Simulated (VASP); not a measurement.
A 71-atom supercell of SiC (4h) holds C vacancy in charge state +1. It is relaxed twice, with the total moment held at 1 and at 3 μB. These are PBE GGA, VASP's PBE PAW potentials (set 64) (plane waves; VASP) values and carry that method's errors. Settings: PREC = Normal, LREAL = Auto, ISYM = 0, NELECT = 283.0, EDIFF = 1E-5, 400 eV cut-off, 1×1×1 Γ-centred mesh, Gaussian smearing of 0.050 eV, potentials Si C.

The cell is charged, with a uniform compensating background. The supercell is sampled at Γ alone, which is coarse: total energies, pressure and levels can be off, energies of defects by several tenths of an eV.

Question: Which spin state lies lower, and by how much?

Answer: The state with 1 μB lies lower, by 2.29 eV.

The cell is a supercell with a defect, built from SiC (4h).
